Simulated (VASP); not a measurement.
Calculation: PBE GGA, VASP's PBE PAW potentials (set 64) (plane waves; VASP).

VASP input:

KPOINTS:
```
kpoints
0
Gamma
 15 15 8
0 0 0
```

INCAR:
```
SYSTEM = Sc
PREC = Accurate
ENCUT = 300
EDIFF = 1E-6
NELM = 100
ALGO = Normal
LREAL = .FALSE.
LASPH = .TRUE.
ISMEAR = 0
SIGMA = 0.136
GGA = PE
LMAXMIX = 4
LWAVE = .FALSE.
LCHARG = .FALSE.
ISIF = 2
ISPIN = 2
LORBIT = 11
```

POSCAR:
```
Sc
3.2935240
  1.0000000000   0.0000000000   0.0000000000
 -0.5000000000   0.8660252666   0.0000000000
  0.0000000000   0.0000000000   1.6202411156
Sc
2
Cart
 -0.0000005000   0.5773504664   0.4050602789
  0.5000005000   0.2886748002   1.2151808367
```

POTCAR, in this order: Sc_sv (PBE.64 set). Program: vasp_std. The INCAR's line for the spin-polarised start is left out here.

At this cut-off the stress carries a Pulay error, which pulls relaxed volumes low. The run starts from parallel (ferromagnetic) moments on the two atoms of the hcp cell.

Problem. Predict the energy per atom (σ→0), cell moment, pressure, band gap (on the k-mesh).

Solution. 
energy per atom (σ→0): -6.243 eV/atom
cell moment: 0.73 μB
band gap (on the k-mesh): none (metal, semimetal or under 0.01 eV)
pressure: -1.09 GPa

**OSZICAR**
```
...
DAV:  12    -0.125041028261E+02   -0.47721E-03   -0.15837E-03 10616   0.198E-01    0.270E-02
DAV:  13    -0.125042004343E+02   -0.97608E-04   -0.25538E-04 12944   0.782E-02    0.192E-02
DAV:  14    -0.125042450955E+02   -0.44661E-04   -0.95223E-05  9968   0.441E-02    0.152E-02
DAV:  15    -0.125042941160E+02   -0.49020E-04   -0.37149E-04 10632   0.837E-02    0.647E-03
DAV:  16    -0.125043027201E+02   -0.86041E-05   -0.48009E-05 10280   0.346E-02    0.235E-03
DAV:  17    -0.125043042399E+02   -0.15198E-05   -0.47943E-06  7976   0.162E-02    0.114E-03
DAV:  18    -0.125043045457E+02   -0.30580E-06   -0.10935E-06  6168   0.118E-02
   1 F= -.12504305E+02 E0= -.12486896E+02  d E =-.348174E-01  mag=     0.7323
```

The structure comes from a computed database's Sc entry; how it stands against other phases isn't given here. The cell was not relaxed at this level. The moment is that of the ferromagnetic solution which this PBE run reached; real scandium is paramagnetic, with no ordered moment.
